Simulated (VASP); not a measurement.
Relaxed, unreconstructed slabs of MgO (rock salt). Computed with PBE GGA, VASP's PBE PAW potentials (set 64) (plane waves; VASP).

Slab and bulk use different k-meshes, so the surface energy is good to a few per cent at best.

Order the faces (110) [20 atoms], (100) [16 atoms] by surface energy, lowest first.

(100) [16 atoms] (0.90 J/m²), (110) [20 atoms] (2.17 J/m²)

Runs of the series that failed, ran out of time, didn't relax or are held back are left out, and each face is given by its thickest slab.

The cell is a thin slab with vacuum, built from MgO (rock salt).
